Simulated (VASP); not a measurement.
Calculation: PBE GGA, VASP's PBE PAW potentials (set 64) (plane waves; VASP).

The input files of a VASP run:

POSCAR:
```
Li2Se
6.120
  0.0000000000   0.4901960784   0.5000000000
  0.4901960784   0.0000000000   0.5000000000
  0.4901960784   0.4901960784   0.0000000000
Li Se
2 1
Cartesian
  0.2450980392   0.2450980392   0.2500000000
  0.7352941176   0.7352941176   0.7500000000
  0.0000000000   0.0000000000   0.0000000000
```

**KPOINTS**
```
Automatic mesh
0
Gamma
6 6 6
0 0 0
```

### INCAR
```
LCHARG = .FALSE.
NELM = 100
LWAVE = .FALSE.
PREC = Accurate
SYSTEM = Li2Se
ISMEAR = 0
EDIFF = 1E-7   ! SCF stop (eV)
ENCUT = 600
GGA = PE   ! PBE
ALGO = Normal   ! blocked Davidson
ISIF = 2
LMAXMIX = 4
LASPH = .TRUE.   ! aspherical one-centre terms
SIGMA = 0.05
LREAL = .FALSE.   ! projection in real space or not
```

POTCAR, in this order: Li_sv Se (PBE.64 set). Program: vasp_std.

Question: What will the output report for the number of irreducible k-points (NKPTS), number of bands (NBANDS), largest plane-wave count, number of space-group operations, FFT grid (NGX, NGY, NGZ)?

Answer: 
```json
{
 "number of irreducible k-points (NKPTS)": "30",
 "number of bands (NBANDS)": "10",
 "largest_plane_wave_count": "1864",
 "number_of_space_group_operations": "16",
 "FFT grid (NGX, NGY, NGZ)": "36 × 36 × 36"
}
```

The compound is Li2Se in the antifluorite structure. This cell was strained or had an atom moved on purpose.
